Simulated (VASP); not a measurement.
Data:

```cif
data_N4Zr4
_chemical_formula_sum 'Zr4 N4'
_space_group_name_H-M_alt 'Fm-3m'
_space_group_IT_number 225
_space_group_name_Hall '-F 4 2 3'
_cell_length_a 4.59941
_cell_length_b 4.59941
_cell_length_c 4.59941
_cell_angle_alpha 90.000
_cell_angle_beta 90.000
_cell_angle_gamma 90.000
loop_
_atom_site_label
_atom_site_type_symbol
_atom_site_symmetry_multiplicity
_atom_site_Wyckoff_symbol
_atom_site_fract_x
_atom_site_fract_y
_atom_site_fract_z
_atom_site_occupancy
Zr1 Zr 4 a 0.00000 0.00000 0.00000 1
N1 N 4 b 0.50000 0.50000 0.50000 1
```
(The calculation used a cell of 2 atoms; values per cell refer to that cell.)

All values below come from PW91 GGA, VASP's PBE PAW potentials (set 64) (plane waves; VASP). Numerical set-up: 520 eV cut-off, 14×14×14 Γ-centred mesh, first-order Methfessel-Paxton smearing of 0.10 eV, potentials Zr_sv N.

Question: Give the energy at these volumes per atom, relative to the lowest: 11.42, 11.79, 12.15, 12.52, 12.88 Å³.

Answer: 39.2, 9.5, 0.0, 7.6, 29.8 meV/atom. A third-order Birch-Murnaghan fit gives B0 = 249 GPa and B0′ = 4.3.

The compound is ZrN in the rock salt structure. It was relaxed first.
